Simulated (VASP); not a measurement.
```
Sr
1.0
    0.00000     3.02946     2.97699
    3.11731     0.00000     2.97699
    3.11731     3.02946     0.00000
Sr
1
Direct
  0.00000   0.00000   0.00000
```

The base run (VASP): PBE GGA, plane waves, VASP's PBE PAW potentials (set 64). Settings: 400 eV cut-off, 9×9×9 Γ-centred mesh, first-order Methfessel-Paxton smearing of 0.10 eV, potentials Sr_sv.

One setting is varied; ΔE counts from the base run. The base run took about 20 core-seconds. Times come from single runs on busy shared machines, so they are rough: good to a factor of about 2.

Pressures at a finite cut-off, here 400 eV, hold a Pulay part, which wasn't tested here.

| setting | cost over the base run | electronic steps | ΔE (meV/atom) | pressure (GPa) |
|---|---|---|---|---|
| KPOINTS 4×4×4 Monkhorst-Pack mesh | about 1/3 | 11 | -5.1 | -0.44 |
| KPOINTS 7×7×7 Monkhorst-Pack mesh | within a factor of 2 | 11 | -2.9 | -0.31 |
| base run | reference | 11 | 0.0 | -0.36 |
| KPOINTS 9×9×9 Monkhorst-Pack mesh | within a factor of 2 | 11 | 0.0 | -0.36 |
| KPOINTS 8×8×8 Monkhorst-Pack mesh | within a factor of 2 | 11 | -2.5 | -0.34 |

Left out are runs that failed, have no time on record or changed the cell.

The compound is Sr in the fcc structure. The cell was not relaxed at this level, it is distorted from the ideal structure.
